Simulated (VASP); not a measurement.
Calculation: LDA (Ceperley-Alder, Perdew-Zunger), VASP's LDA PAW potentials (set 64) (plane waves; VASP).

A VASP calculation is set up with these files.

POSCAR:
```
ZnS
1
    1.7313444272    -2.9987763280     0.0000000000
    1.7313444272     2.9987763280     0.0000000000
    0.0000000000     0.0000000000     5.7831695976
Zn S
2 2
Direct
  0.6666670000   0.3333330000   0.5031777699
  0.3333330000   0.6666670000   0.0031777699
  0.6666670000   0.3333330000   0.8718222301
  0.3333330000   0.6666670000   0.3718222301
```

**KPOINTS**
```
Automatic mesh
0
Gamma
7 7 4
0 0 0
```

INCAR:
```
SYSTEM = ZnS
PREC = Accurate
ENCUT = 500
EDIFF = 1E-6
NELM = 100
ALGO = Normal
LREAL = .FALSE.
LASPH = .TRUE.
ISMEAR = 0
SIGMA = 0.05
LMAXMIX = 4
LWAVE = .FALSE.
LCHARG = .FALSE.
IBRION = 2
ISIF = 3
NSW = 40
EDIFFG = -0.02
PSTRESS = 450
```

POTCAR, in this order: Zn S (LDA.64 set). Program: vasp_std.

What VASP printed:

### OSZICAR
```
...
DAV:  18    -0.111900502198E+02    0.28928E-05   -0.51258E-06  1296   0.204E-02    0.320E-02
DAV:  19    -0.111900497907E+02    0.42913E-06   -0.14913E-06   616   0.106E-02
   2 F= 0.24587835E+01 E0= 0.24587835E+01  d E =0.874886E+00
       N       E                     dE             d eps       ncg     rms          rms(c)
DAV:   1    -0.222432344595E+02   -0.11053E+02   -0.11629E+02  1188   0.264E+02    0.203E+01
DAV:   2    -0.156972333989E+02    0.65460E+01   -0.21679E+01  1224   0.120E+02    0.102E+01
DAV:   3    -0.148460617463E+02    0.85117E+00   -0.17177E+00  1322   0.182E+01    0.644E+00
DAV:   4    -0.144962808259E+02    0.34978E+00   -0.35659E-01  1086   0.509E+00    0.176E+00
DAV:   5    -0.144605352168E+02    0.35746E-01   -0.18267E-02  1564   0.515E+00    0.664E-01
DAV:   6    -0.144598937904E+02    0.64143E-03   -0.19761E-02  1140   0.133E+00    0.172E-01
DAV:   7    -0.144595754113E+02    0.31838E-03   -0.52283E-04  1334   0.645E-01    0.786E-02
DAV:   8    -0.144595856634E+02   -0.10252E-04   -0.29067E-04  1566   0.412E-01    0.262E-02
DAV:   9    -0.144595962634E+02   -0.10600E-04   -0.16013E-04  1222   0.230E-01    0.232E-02
DAV:  10    -0.144595964793E+02   -0.21588E-06   -0.74372E-06  1164   0.284E-02
   3 F= 0.13975116E+01 E0= 0.13975116E+01  d E =-.186386E+00
       N       E                     dE             d eps       ncg     rms          rms(c)
DAV:   1    -0.144239603205E+02    0.35636E-01   -0.29796E-02  1224   0.389E+00    0.356E-01
DAV:   2    -0.144220266810E+02    0.19336E-02   -0.81647E-03  1218   0.281E+00    0.158E-01
DAV:   3    -0.144217981984E+02    0.22848E-03   -0.25373E-04  1320   0.227E-01    0.768E-02
DAV:   4    -0.144217191573E+02    0.79041E-04   -0.99122E-05  1410   0.806E-02    0.356E-02
DAV:   5    -0.144217135392E+02    0.56182E-05   -0.48902E-06  1258   0.442E-02    0.200E-02
DAV:   6    -0.144217118438E+02    0.16954E-05   -0.97089E-06  1506   0.339E-02    0.591E-03
DAV:   7    -0.144217115868E+02    0.25702E-06   -0.22506E-06   654   0.236E-02
   4 F= 0.13970418E+01 E0= 0.13970418E+01  d E =-.186856E+00
       N       E                     dE             d eps       ncg     rms          rms(c)
DAV:   1    -0.143947922627E+02    0.26920E-01   -0.15958E-02  1218   0.283E+00    0.263E-01
DAV:   2    -0.143937291115E+02    0.10632E-02   -0.44328E-03  1212   0.206E+00    0.116E-01
DAV:   3    -0.143936020845E+02    0.12703E-03   -0.14120E-04  1284   0.168E-01    0.569E-02
DAV:   4    -0.143935596254E+02    0.42459E-04   -0.54818E-05  1420   0.601E-02    0.276E-02
DAV:   5    -0.143935562295E+02    0.33958E-05   -0.21012E-06   908   0.348E-02    0.153E-02
DAV:   6    -0.143935554746E+02    0.75489E-06   -0.74265E-06  1192   0.256E-02
   5 F= 0.13970372E+01 E0= 0.13970372E+01  d E =-.186860E+00
       N       E                     dE             d eps       ncg     rms          rms(c)
DAV:   1    -0.143931094363E+02    0.44679E-03   -0.98811E-02  1056   0.236E+00    0.266E-01
DAV:   2    -0.143919555601E+02    0.11539E-02   -0.37529E-03  1450   0.940E-01    0.156E-01
DAV:   3    -0.143914465951E+02    0.50897E-03   -0.80108E-04  1240   0.336E-01    0.575E-02
DAV:   4    -0.143914082455E+02    0.38350E-04   -0.25175E-04  1228   0.148E-01    0.254E-02
DAV:   5    -0.143914080828E+02    0.16276E-06   -0.30289E-05  1206   0.637E-02    0.166E-02
DAV:   6    -0.143914073155E+02    0.76728E-06   -0.35545E-06   906   0.400E-02
   6 F= 0.13960149E+01 E0= 0.13960149E+01  d E =-.102228E-02
       N       E                     dE             d eps       ncg     rms          rms(c)
DAV:   1    -0.143987223787E+02   -0.73143E-02   -0.88918E-01  1056   0.706E+00    0.797E-01
DAV:   2    -0.143882628010E+02    0.10460E-01   -0.33366E-02  1472   0.276E+00    0.467E-01
DAV:   3    -0.143837217817E+02    0.45410E-02   -0.71647E-03  1212   0.984E-01    0.174E-01
DAV:   4    -0.143833798091E+02    0.34197E-03   -0.22725E-03  1240   0.444E-01    0.775E-02
DAV:   5    -0.143833780273E+02    0.17818E-05   -0.26427E-04  1188   0.184E-01    0.500E-02
DAV:   6    -0.143833716769E+02    0.63503E-05   -0.35166E-05  1556   0.119E-01    0.137E-02
DAV:   7    -0.143833709396E+02    0.73733E-06   -0.90668E-06  1238   0.662E-02
   7 F= 0.13939683E+01 E0= 0.13939683E+01  d E =-.306881E-02
       N       E                     dE             d eps       ncg     rms          rms(c)
DAV:   1    -0.144211598262E+02   -0.37788E-01   -0.35495E+00  1062   0.141E+01    0.159E+00
DAV:   2    -0.143790896990E+02    0.42070E-01   -0.13193E-01  1460   0.542E+00    0.933E-01
DAV:   3    -0.143613784673E+02    0.17711E-01   -0.28839E-02  1246   0.192E+00    0.353E-01
DAV:   4    -0.143599558928E+02    0.14226E-02   -0.88984E-03  1216   0.883E-01    0.160E-01
DAV:   5    -0.143599428723E+02    0.13021E-04   -0.10141E-03  1236   0.357E-01    0.981E-02
DAV:   6    -0.143599198087E+02    0.23064E-04   -0.13584E-04  1542   0.235E-01    0.250E-02
DAV:   7    -0.143599174779E+02    0.23308E-05   -0.33656E-05  1348   0.126E-01    0.129E-02
DAV:   8    -0.143599177640E+02   -0.28610E-06   -0.53394E-06  1086   0.191E-02
   8 F= 0.13947027E+01 E0= 0.13947027E+01  d E =-.233441E-02
       N       E                     dE             d eps       ncg     rms          rms(c)
DAV:   1    -0.143986787197E+02   -0.38761E-01   -0.13546E+00  1056   0.887E+00    0.990E-01
DAV:   2    -0.143830254412E+02    0.15653E-01   -0.53294E-02  1416   0.375E+00    0.579E-01
DAV:   3    -0.143763748620E+02    0.66506E-02   -0.11234E-02  1314   0.131E+00    0.225E-01
DAV:   4    -0.143757239403E+02    0.65092E-03   -0.32180E-03  1224   0.550E-01    0.894E-02
DAV:   5    -0.143757227446E+02    0.11958E-05   -0.46966E-04  1212   0.253E-01    0.589E-02
DAV:   6    -0.143757135118E+02    0.92328E-05   -0.58699E-05  1452   0.133E-01    0.208E-02
DAV:   7    -0.143757122952E+02    0.12166E-05   -0.14372E-05  1416   0.846E-02    0.612E-03
DAV:   8    -0.143757124457E+02   -0.15054E-06   -0.23057E-06   712   0.148E-02
   9 F= 0.13934569E+01 E0= 0.13934569E+01  d E =-.358027E-02
       N       E                     dE             d eps       ncg     rms          rms(c)
DAV:   1    -0.144753861446E+02   -0.99674E-01   -0.33745E-01  1230   0.979E+00    0.882E-01
DAV:   2    -0.144659154549E+02    0.94707E-02   -0.72503E-02  1266   0.664E+00    0.390E-01
DAV:   3    -0.144648375516E+02    0.10779E-02   -0.37069E-03  1200   0.632E-01    0.209E-01
DAV:   4    -0.144642746413E+02    0.56291E-03   -0.10120E-03  1176   0.243E-01    0.497E-02
DAV:   5    -0.144642622307E+02    0.12411E-04   -0.11612E-04  1404   0.154E-01    0.539E-02
DAV:   6    -0.144642598045E+02    0.24262E-05   -0.25324E-05  1188   0.401E-02    0.393E-02
DAV:   7    -0.144642523759E+02    0.74286E-05   -0.15916E-05  1712   0.120E-01    0.126E-02
DAV:   8    -0.144642524833E+02   -0.10741E-06   -0.14298E-05  1092   0.250E-02    0.153E-02
DAV:   9    -0.144642523878E+02    0.95582E-07   -0.48184E-07   564   0.137E-02
  10 F= 0.13955276E+01 E0= 0.13955276E+01  d E =0.207076E-02
       N       E                     dE             d eps       ncg     rms          rms(c)
DAV:   1    -0.143987543067E+02    0.65498E-01   -0.23201E-01  1230   0.804E+00    0.742E-01
DAV:   2    -0.143921180142E+02    0.66363E-02   -0.51413E-02  1258   0.570E+00    0.326E-01
DAV:   3    -0.143913709925E+02    0.74702E-03   -0.26451E-03  1230   0.599E-01    0.171E-01
DAV:   4    -0.143909847988E+02    0.38619E-03   -0.72564E-04  1164   0.201E-01    0.464E-02
DAV:   5    -0.143909757006E+02    0.90982E-05   -0.76274E-05  1418   0.123E-01    0.474E-02
DAV:   6    -0.143909735132E+02    0.21874E-05   -0.18596E-05  1176   0.334E-02    0.328E-02
DAV:   7    -0.143909683737E+02    0.51395E-05   -0.96717E-06  1486   0.980E-02    0.106E-02
DAV:   8    -0.143909687827E+02   -0.40903E-06   -0.94378E-06  1074   0.208E-02
  11 F= 0.13933698E+01 E0= 0.13933698E+01  d E =-.871209E-04
```

File OUTCAR:
```
------------------------ aborting loop because EDIFF is reached ----------------------------------------
  FORCE on cell =-STRESS in cart. coord.  units (eV):
  Direction    XX          YY          ZZ          XY          YZ          ZX
  --------------------------------------------------------------------------------------
  Total       15.7950623     15.7950549     15.8009550      0.0000000      0.0000000      0.0000000
  in kB      450.3057251    450.3055151    450.4737234      0.0000000      0.0000000      0.0000000
  external PRESSURE =       0.3616545 kB  Pullay stress =     450.0000000 kB
  volume of cell :       56.20
      direct lattice vectors                 reciprocal lattice vectors
     1.682929215 -2.914918225  0.000000000     0.297101028 -0.171531399  0.000000000
     1.682929215  2.914918225  0.000000000     0.297101028  0.171531399  0.000000000
     0.000000000  0.000000000  5.727989786     0.000000000  0.000000000  0.174581317
  FREE ENERGIE OF THE ION-ELECTRON SYSTEM (eV)
  ---------------------------------------------------
  free  energy   TOTEN  =       -14.3909687827 eV

  energy  without entropy=      -14.3909687827  energy(sigma->0) =      -14.39096878
  enthalpy is  TOTEN    =         1.3933697607 eV   P V=       15.7843385433

 reached required accuracy - stopping structural energy minimisation
```
(Selected blocks of OUTCAR.)

File CONTCAR:
```
ZnS
   1.00000000000000
     1.6829292145407906   -2.9149182254898052    0.0000000000000000
     1.6829292145407906    2.9149182254898052    0.0000000000000000
     0.0000000000000000    0.0000000000000000    5.7279897856989805
  Zn              S
     2     2
Direct
     0.6666669999999968    0.3333330000000032    0.5059479628586306
     0.3333330000000032    0.6666669999999968    0.0059479628586307
     0.6666669999999968    0.3333330000000032    0.8690520371413694
     0.3333330000000032    0.6666669999999968    0.3690520371413692
```

**OUTCAR**
```
 val. band max:        5.9684922371   @ k =   0.0000   0.0000   0.0000

 cond. band min:       8.5643671491   @ k =   0.2857   0.2857   0.0000


 Fermi energy:         6.1758538154

 k-point     1 :       0.0000    0.0000    0.0000
  band No.  band energies     occupation
      1     -10.2752      2.00000
      2      -8.6456      2.00000
      3      -2.7644      2.00000
      4      -2.6021      2.00000
      5      -2.6021      2.00000
      6      -2.5343      2.00000
      7      -2.4450      2.00000
      8      -2.4450      2.00000
      9      -1.8293      2.00000
     10      -1.8293      2.00000
     11      -1.6747      2.00000
     12      -1.6747      2.00000
     13      -1.4116      2.00000
     14       4.5102      2.00000
     15       4.5103      2.00000
     16       5.5094      2.00000
     17       5.9685      2.00000
     18       5.9685      2.00000
     19       9.3168      0.00000
     20       9.7681      0.00000
     21      11.5276      0.00000
     22      11.8228      0.00000

 k-point     2 :       0.1429    0.0000    0.0000
  band No.  band energies     occupation
      1     -10.0376      2.00000
      2      -8.4976      2.00000
      3      -2.7072      2.00000
      4      -2.6747      2.00000
      5      -2.5631      2.00000
      6      -2.4516      2.00000
      7      -2.3762      2.00000
      8      -2.3536      2.00000
      9      -1.8779      2.00000
     10      -1.8266      2.00000
     11      -1.6588      2.00000
     12      -1.5948      2.00000
     13      -1.3658      2.00000
     14       3.0873      2.00000
     15       3.9887      2.00000
     16       4.6781      2.00000
     17       5.2381      2.00000
     18       5.6856      2.00000
     19       9.9666      0.00000
     20      10.4289      0.00000
     21      11.5695      0.00000
     22      12.2914      0.00000

 k-point     3 :       0.2857   -0.0000    0.0000
  band No.  band energies     occupation
      1      -9.4034      2.00000
...
```

Energy and stress use the plane-wave basis of the starting cell.

The compound is ZnS in the wurtzite structure, the high-temperature form. This run relaxes it under an external pressure of 45 GPa, where wurtzite is no longer the stable phase: ZnS turns to the rocksalt structure at a lower pressure. Symmetry was kept, so distortions that lower it aren't found.
